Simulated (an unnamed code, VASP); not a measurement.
## Cross-check of Ga2TeS (Ga2STe bilayer, AB) between VASP and the unnamed code

Wanted: the spread between two codes on one cell, functional and k mesh. The cell is taken from a series of runs on this material, whose earlier steps may have relaxed, scaled, displaced or heated it; both programs get it as it stands.

Method: plane waves, with VASP 6.6.1 beside it; PBE with D3(BJ), in the unnamed code.

## 1. Starting point

The cell holds 8 atoms: 2 Te, 4 Ga and 2 S. Cell: a = 3.850 Å, b = 3.850 Å, c = 30.743 Å, α = 90.0°, β = 90.0°, γ = 120.0°. Vacuum lies along c.

## 2. The unnamed code: single point, PBE with D3(BJ)

The unnamed code runs on its default PAW (the set named soft_2) files.

A single point takes one fixed geometry, so differences don't come from the geometry; what else differs is listed under the comparison.

File input.yaml:

```yaml
crystal:
  lattice:
    - [3.8497248207, 0.0, 0.0]
    - [-1.9248624104, 3.3339594923, 0.0]
    - [0.0, 0.0, 30.7433601084]
  atoms:
    - { symbol: Te, position: [0.3333333333, 0.6666666667, 0.2927461399] }
    - { symbol: Ga, position: [0.0, 0.0, 0.3377873568] }
    - { symbol: Ga, position: [0.0, 0.0, 0.4172485337] }
    - { symbol: S, position: [0.3333333333, 0.6666666667, 0.4486812375] }
    - { symbol: Te, position: [0.6666666667, 0.3333333333, 0.5513425302] }
    - { symbol: Ga, position: [0.3333333333, 0.6666666667, 0.5963176634] }
    - { symbol: Ga, position: [0.3333333333, 0.6666666667, 0.6758315006] }
    - { symbol: S, position: [0.6666666667, 0.3333333333, 0.7072538601] }
kpoints:
  mp_grid: { grid: [12, 12, 1] }
  band_path:
    path: [[0, 0, 0], [0.5, 0, 0], [0.33333333, 0.33333333, 0], [0, 0, 0]]
    npoints: 16
hamiltonian:
  xc: pbe
  dispersion: d3bj
scf:
  occupations: { method: fermi_dirac, width: 0.02585 }
  convergence: { dr2_threshold: 1.0e-10 }
efield:
  axis: 3
  dipole_correction: true
  ramp_position: 0.97
  ramp_width: 0.06
  amplitude: 0
output:
  dos: { projected: true, e_range: [-6, 5] }
  bader: true
  write_potential: true
  write_density: true
  volumetric_format: npy
  elf: true
```

On the command line:

```sh
> dft run input.yaml --threads 4 --pin off --max-ram 12288MiB --backend cpu --events-out ev --progress --plain --runs-dir out
```

Numbers of over 12 decimals in the logs are rounded to 6 here.

The log of the run:

```text
Engine: dft, x86_64-unknown-linux-gnu
Pseudopotentials: kind: paw
Pseudopotential: Te, paw, valence charge 16, recommended cutoff 420 eV (normal), Te.paw
Pseudopotential: Ga, paw, valence charge 13, recommended cutoff 420 eV (normal), Ga.paw
Pseudopotential: S, paw, valence charge 6, recommended cutoff 420 eV (normal), S.paw
Functional definition: PBE
  parameter kappa = 0.804
  parameter beta = 0.066725
  exchange = pbe_x(kappa = kappa, mu = beta*pi^2/3)
  correlation = pbe_c(beta = beta)
Crystal: 8 atoms, lattice volume = 394.586 Å³
Basis set: ecut = 420 eV, 7723 PW (Γ)
Bands: 58, of which v1, the nominal top of the filled ones, is band 48 counted from 1 (47 counted from 0)
Symmetry: 6 space group operations
Space group: P3m1 (ITA 156), of the structure as read, at distance tolerance 7.3e-5 Å
k-points: 19 of 144 (time reversal used)
Non-local potential: Te, projectors of the file, l = 0: 2, l = 1: 2, l = 2: 2, l = 3: 2
Non-local potential: Ga, projectors of the file, l = 0: 2, l = 1: 2, l = 2: 3, l = 3: 1
Non-local potential: S, projectors of the file, l = 0: 2, l = 1: 2, l = 2: 2
PAW form: soft (Blöchl's): semilocal exchange-correlation on the pseudo side does not see the compensation charge
PAW one-centre angular grid: Te, 590 points (default); XC on 64 Gauss nodes
PAW one-centre angular grid: Ga, 590 points (default); XC on 64 Gauss nodes
PAW one-centre angular grid: S, 110 points (default); XC on 64 Gauss nodes
Initial density: superposition of atomic densities (neutral atoms: chi_scale 0, normalization atom), corrected by the library's trained network
Initial wavefunctions: pseudopotential atomic-orbital guess
Functional: x = pbe(κ = 0.804, μ = 0.219515), c = pbe(β = 0.066725)
SCF iter   1: F=—  HF=-30901.663918 eV  |F-HF|=—  |Δ(HF+E_count)|=         —  Δρ=1.35e-3  dr2=2.20e-2  ethr=1.77e-3  p=-0.079 e·Å  D=-3.63e-2 V/Å  ΔV_dip=1.12 eV  dr2_dipole=3.31e-3  V_vac-E_F(+/−)=5.13/4.02 eV  ⟨swp⟩=8.2  Hψ=4678  notcnv=0  defer=5
efield: sawtooth ramp at fractional position 0.9700 (set: `efield.ramp_position`, or a place that a band, a saddle search or an elastic batch's reference lends), width 0.0600; the density the first Hamiltonian is built on has a dipole p = -0.079 e·Å; the dipole correction subtracts the counter field D = -3.63e-2 V/Å, which shifts the + side's vacuum level by +1.12 eV against the − side's; the planar-averaged density in the ramp window peaks in size at 3.3e-6 e/Å³
preconditioner: auto → Resta (q_TF=auto, 2.156 Å⁻¹)  ε∞=2.4  [insulator: Δε(μ)=0.472 eV  Ē_g=13.782 eV  σ=0.026 eV  W_gap=1.00  n_scr=86 (ndim 8)  ℏωp=16.3 eV  f_vac=0.481  D(μ)=0.00/eV (n_scr^D=0)  ε∞_Penn≈2.4  vacuum switching on, ρ_ref=1.4e-2 e/Å³]
SCF iter   2: F=—  HF=-30901.660679 eV  |F-HF|=—  |Δ(HF+E_count)|=   3.24e-3  Δρ=9.45e-4  dr2=2.29e-2  ethr=2.30e-5  p=-0.055 e·Å  D=-2.53e-2 V/Å  ΔV_dip=0.78 eV  dr2_dipole=8.83e-3  V_vac-E_F(+/−)=5.09/4.32 eV  ⟨swp⟩=2.8  Hψ=2305  notcnv=0  defer=95
SCF iter   3: F=—  HF=-30901.657710 eV  |F-HF|=—  |Δ(HF+E_count)|=   2.97e-3  Δρ=4.77e-4  dr2=2.06e-3  ethr=2.30e-5  p=-0.078 e·Å  D=-3.60e-2 V/Å  ΔV_dip=1.11 eV  dr2_dipole=3.92e-4  V_vac-E_F(+/−)=5.17/4.07 eV  ⟨swp⟩=2.2  Hψ=1258  notcnv=0  defer=95
SCF iter   4: F=—  HF=-30901.658297 eV  |F-HF|=—  |Δ(HF+E_count)|=   5.87e-4  Δρ=3.27e-4  dr2=9.86e-4  ethr=2.15e-6  p=-0.074 e·Å  D=-3.39e-2 V/Å  ΔV_dip=1.04 eV  dr2_dipole=2.70e-4  V_vac-E_F(+/−)=5.14/4.10 eV  ⟨swp⟩=2.2  Hψ=2009  notcnv=0  defer=94
SCF iter   5: F=—  HF=-30901.658102 eV  |F-HF|=—  |Δ(HF+E_count)|=   1.94e-4  Δρ=1.41e-4  dr2=1.59e-4  ethr=1.03e-6  p=-0.079 e·Å  D=-3.61e-2 V/Å  ΔV_dip=1.11 eV  dr2_dipole=2.84e-5  V_vac-E_F(+/−)=5.19/4.08 eV  ⟨swp⟩=2.0  Hψ=1730  notcnv=0  defer=94
SCF iter   6: F=—  HF=-30901.658074 eV  |F-HF|=—  |Δ(HF+E_count)|=   2.82e-5  Δρ=6.99e-5  dr2=4.52e-5  ethr=1.66e-7  p=-0.078 e·Å  D=-3.56e-2 V/Å  ΔV_dip=1.10 eV  dr2_dipole=1.02e-6  V_vac-E_F(+/−)=5.17/4.08 eV  ⟨swp⟩=2.1  Hψ=1731  notcnv=0  defer=91
SCF iter   7: F=—  HF=-30901.658077 eV  |F-HF|=—  |Δ(HF+E_count)|=   2.50e-6  Δρ=2.38e-5  dr2=3.53e-6  ethr=4.71e-8  p=-0.078 e·Å  D=-3.58e-2 V/Å  ΔV_dip=1.10 eV  dr2_dipole=1.61e-9  V_vac-E_F(+/−)=5.18/4.08 eV  ⟨swp⟩=2.0  Hψ=1880  notcnv=0  defer=91
SCF iter   8: F=—  HF=-30901.658162 eV  |F-HF|=—  |Δ(HF+E_count)|=   8.58e-5  Δρ=1.15e-5  dr2=7.59e-7  ethr=3.68e-9  p=-0.078 e·Å  D=-3.57e-2 V/Å  ΔV_dip=1.10 eV  dr2_dipole=1.54e-8  V_vac-E_F(+/−)=5.18/4.08 eV  ⟨swp⟩=2.0  Hψ=1448  notcnv=0  defer=91
SCF iter   9: F=—  HF=-30901.658163 eV  |F-HF|=—  |Δ(HF+E_count)|=   2.45e-7  Δρ=5.06e-6  dr2=9.40e-8  ethr=7.90e-10  p=-0.078 e·Å  D=-3.58e-2 V/Å  ΔV_dip=1.10 eV  dr2_dipole=5.14e-11  V_vac-E_F(+/−)=5.18/4.08 eV  ⟨swp⟩=2.0  Hψ=1485  notcnv=0  defer=91
SCF iter  10: F=—  HF=-30901.658163 eV  |F-HF|=—  |Δ(HF+E_count)|=   7.46e-8  Δρ=1.13e-6  dr2=7.85e-9  ethr=9.79e-11  p=-0.078 e·Å  D=-3.57e-2 V/Å  ΔV_dip=1.10 eV  dr2_dipole=5.68e-10  V_vac-E_F(+/−)=5.18/4.08 eV  ⟨swp⟩=2.0  Hψ=1922  notcnv=0  defer=91
SCF iter  11: F=—  HF=-30901.658163 eV  |F-HF|=—  |Δ(HF+E_count)|=   8.04e-9  Δρ=6.33e-7  dr2=4.23e-9  ethr=8.18e-12  p=-0.078 e·Å  D=-3.57e-2 V/Å  ΔV_dip=1.10 eV  dr2_dipole=8.45e-11  V_vac-E_F(+/−)=5.18/4.08 eV  ⟨swp⟩=2.0  Hψ=1732  notcnv=0  defer=91
SCF iter  12: F=—  HF=-30901.658163 eV  |F-HF|=—  |Δ(HF+E_count)|=  6.88e-10  Δρ=1.89e-7  dr2=4.70e-10  ethr=4.41e-12  p=-0.078 e·Å  D=-3.57e-2 V/Å  ΔV_dip=1.10 eV  dr2_dipole=1.28e-10  V_vac-E_F(+/−)=5.18/4.08 eV  ⟨swp⟩=2.0  Hψ=1727  notcnv=0  defer=91
SCF iter  13: F=-30901.658163 eV  HF=-30901.658163 eV  |F-HF|=5.09e-11  |Δ(HF+E_count)|=  8.73e-11  Δρ=9.08e-8  dr2=6.01e-11  ethr=1.00e-12  p=-0.078 e·Å  D=-3.57e-2 V/Å  ΔV_dip=1.10 eV  dr2_dipole=1.63e-11  V_vac-E_F(+/−)=5.18/4.08 eV  ⟨swp⟩=11.3  Hψ=3762  notcnv=0
SCF 1 converged in 13 iterations: F = -30901.658163 eV  dr2 = 6.01e-11
  greatest PAW one-centre occupation: 0.998 electrons in one spin orbital (limit 2), on the Te atom at site 4 (counted from 0), in its partial waves of l = 2
NSCF: frozen V_eff on 49 k-points
efield: sawtooth ramp at fractional position 0.9700 (kept from the solve that this one continues, or follows in the run), width 0.0600; the density the first Hamiltonian is built on has a dipole p = -0.078 e·Å; the dipole correction subtracts the counter field D = -3.57e-2 V/Å, which shifts the + side's vacuum level by +1.10 eV against the − side's; the planar-averaged density in the ramp window peaks in size at 6.6e-7 e/Å³
WARN: The output density's exchange-correlation potential varies sharply where the density is thin. Do not read a vacuum level from v_tot or v_xc, or from such a field of the output density. On a cell that repeats whose density bears no net charge and no dipole along the vacuum's axis use v_es (v_loc + v_h of the components); under efield.dipole_correction with no amplitude use v_es + v_field, which holds any externa [...]
SCF converged after 13 iterations
Free energy (F): -30901.658163 eV
Harris-Foulkes:  -30901.658163 eV  (|F-HF|=5.09e-11)
Internal energy: -30901.658159 eV  (E = F + TS)
E sigma→0 (E₀):  -30901.658161 eV
Entropy (-TS):   -0.000004 eV (-0.000 meV/atom)
Fermi energy:    1.630213 eV
Dipole field:    D = -0.035748 V/Å  (p = -0.077954 e·Å, saw-weighted, corrected)
Work function:   Φ+ = 5.1788 eV   Φ− = 4.0798 eV
Levels:          The Fermi level and band energies are counted from a zero that moves with the ramp; work functions are not
--- Per-component energies (eV) ---
  E_band       = -1403.385264
  E_kinetic    = 1034.456361
  E_local      = -97059.500741  (includes V_loc(G=0)·N_el)
  E_nonlocal   = 1135.007033
  E_hartree    = 48257.096330
  E_xc         = -717.505943
  E_vxc        = -612.630285  (∫ρ·V_xc dr)
  E_paw        = -18479.919938  (= ΣΔE_a)
  E_vpaw       = -2413.587076  (= ΣTr[D̂ρ^β])
  E_aug_tail   = -0.000780  (compensation charges beyond the density's cutoff)
  E_efield     = 0.001393  (sawtooth field / dipole correction)
  E_vefield    = -1.322159  (∫n·V_field dr)
  E_ewald      = 34930.803359
  E_disp       = -2.095235  (pairwise vdW)
  E_smearing   = -0.000004  (= −TS)
  E_closure    = -0.000000  (closes the sum)
  Σ components = -30901.658163   (vs F -30901.658163, Δ=0.00e0)
--- Band table (eV; the first three rows and the last of 19) ---
  k-point 0: bands = [... 44 lower, 0.9613, 0.9613, 1.4214, 1.4214, 1.8209, 2.5501, 3.9195, 4.5195, ... 6 higher]
  k-point 1: bands = [... 44 lower, 0.8005, 0.8051, 0.9302, 1.2622, 2.1923, 2.8341, 4.1853, 4.5610, ... 6 higher]
  k-point 2: bands = [... 44 lower, 0.2641, 0.4246, 0.8828, 0.8890, 2.7245, 3.2891, 3.6760, 4.1995, ... 6 higher]
  k-point 18: bands = [... 44 lower, -1.2726, -1.0105, -0.6744, -0.4667, 2.7552, 3.0488, 3.4684, 3.8434, ... 6 higher]
--- Bader charges: 8 sites ---
  site symbol  charge [e]  shift [e]
     0     Te     -0.4364     0.0003
     1     Ga      0.4206     0.0004
     2     Ga      0.8374     0.0010
     3      S     -0.8380     0.0010
     4     Te     -0.4178     0.0003
     5     Ga      0.4185     0.0004
     6     Ga      0.8438     0.0010
     7      S     -0.8279     0.0010
  estimated error of the sums over rays = 3.2e-4 e
```

Run time: 34 s. Hardware: 4 threads of Intel Xeon Platinum 8488C (Sapphire Rapids), shared host; peak memory 1.3 GiB.

The column dr2 measures how far the density is from self-consistency, as an energy; F and HF (Harris–Foulkes) agree once it is small.

## 3. VASP: single point, PBE with D3(BJ)

The same cell, functional, mesh and smearing now go to VASP, with its own data sets.

Lines of VASP's logs that name or quote its potential files are left out.

File INCAR:

```
SYSTEM = Ga2TeS
PREC = Accurate
ENCUT = 400
EDIFF = 1E-06
NELM = 120
ISMEAR = -1
SIGMA = 0.02585
LREAL = .FALSE.
ALGO = Normal
GGA = PE
IVDW = 12
NBANDS = 47
LORBIT = 11
LWAVE = .FALSE.
LCHARG = .FALSE.
ISIF = 2
LDIPOL = .TRUE.
IDIPOL = 3
DIPOL = 0.5 0.5 0.504
LVHAR = .TRUE.
LASPH = .TRUE.
GGA_COMPAT = .FALSE.
EFERMI = MIDGAP
NELMDL = -8
KPAR = 2
```

File POSCAR:

```
Ga2TeS
1.0
    3.8497248207      0.0000000000      0.0000000000
   -1.9248624104      3.3339594923      0.0000000000
    0.0000000000      0.0000000000     30.7433601084
Te Ga S
2 4 2
Direct
    0.3333333333      0.6666666667      0.2927461399
    0.6666666666      0.3333333334      0.5513425302
    1.0000000000      0.0000000000      0.3377873568
    1.0000000000      0.0000000000      0.4172485337
    0.3333333333      0.6666666667      0.5963176634
    0.3333333333      0.6666666667      0.6758315006
    0.3333333333      0.6666666667      0.4486812375
    0.6666666666      0.3333333334      0.7072538601
```

File KPOINTS:

```
Automatic mesh
0
Gamma
12 12 1
0 0 0
```

Potentials, in the order of the species: Te, Ga_d and S (PBE family, release 64).

On the command line:

```sh
> mpirun -np 2 vasp_std
```

The log of the run:

```text
[banner, memory and clock lines left out]
running    2 mpi-ranks, on    1 nodes
 distrk:  each k-point on    1 cores,    2 groups
 distr:  one band on    1 cores,    1 groups

 POSCAR found type information on POSCAR TeGaS
 POSCAR found :  3 types and       8 ions
 LDA part: xc-table for (Slater+PW92), standard interpolation
 POSCAR, INCAR and KPOINTS ok, starting setup
 FFT: planning ... GRIDC
 FFT: planning ... GRID_SOFT
 FFT: planning ... GRID
 WAVECAR not read
 entering main loop
       N       E                     dE             d eps       ncg     rms          rms(c)
DAV:   1     0.583543131975E+03    0.58354E+03   -0.29915E+04  1906   0.147E+03
DAV:   2     0.553773058421E+02   -0.52817E+03   -0.51193E+03  2159   0.377E+02
DAV:   3    -0.237615349226E+02   -0.79139E+02   -0.76792E+02  2068   0.138E+02
DAV:   4    -0.300735464484E+02   -0.63120E+01   -0.62530E+01  2495   0.390E+01
DAV:   5    -0.302643758689E+02   -0.19083E+00   -0.19053E+00  2551   0.636E+00
DAV:   6    -0.302706690972E+02   -0.62932E-02   -0.62920E-02  2880   0.108E+00
DAV:   7    -0.302708070744E+02   -0.13798E-03   -0.13797E-03  2566   0.158E-01
DAV:   8    -0.302708127984E+02   -0.57241E-05   -0.57241E-05  2911   0.303E-02    0.119E+01
DAV:   9    -0.295967753039E+02    0.67404E+00   -0.14246E+00  2572   0.165E+01    0.741E+00
DAV:  10    -0.295473205433E+02    0.49455E-01   -0.13425E+00  2532   0.144E+01    0.181E+00
DAV:  11    -0.295502478764E+02   -0.29273E-02   -0.34589E-01  2156   0.575E+00    0.714E-01
DAV:  12    -0.295483724212E+02    0.18755E-02   -0.62635E-02  2284   0.210E+00    0.413E-01
DAV:  13    -0.295484967230E+02   -0.12430E-03   -0.11392E-02  2117   0.711E-01    0.203E-01
DAV:  14    -0.295483855234E+02    0.11120E-03   -0.18222E-03  2516   0.367E-01    0.119E-01
[...]
DAV:  21    -0.295487893305E+02   -0.20280E-04   -0.23229E-06  1686   0.919E-03    0.353E-03
DAV:  22    -0.295488055512E+02   -0.16221E-04   -0.88245E-07  1443   0.378E-03    0.330E-03
DAV:  23    -0.295488170343E+02   -0.11483E-04   -0.76096E-07  1477   0.683E-03    0.202E-03
DAV:  24    -0.295488246504E+02   -0.76160E-05   -0.42461E-07  1421   0.498E-03    0.781E-04
DAV:  25    -0.295488288267E+02   -0.41763E-05   -0.20719E-07  1352   0.268E-03    0.863E-04
DAV:  26    -0.295488310256E+02   -0.21989E-05   -0.48916E-08  1235   0.155E-03    0.518E-04
DAV:  27    -0.295488330290E+02   -0.20035E-05   -0.92708E-08  1301   0.139E-03    0.568E-04
DAV:  28    -0.295488335083E+02   -0.47924E-06   -0.14413E-08  1182   0.825E-04
   1 F= -.31643756E+02 E0= -.31643755E+02  d E =-.324453E-05
```

[end of part 1 of 2]

[Lines on the potential files, build, host, timing and source positions are cut from VASP's logs without a mark.]

[Logs are printed without paths, hosts, clocks, repeated set-up lines and the standing remarks that a program may print on its own settings, such as how far it seeks lower states.]

[Hosts, paths, dates, database ids (printed as entryN), source tags and the programs' standing remarks are cut or masked in the printed files.]

[VASP runs that did not converge can be left out without a line of their own.]
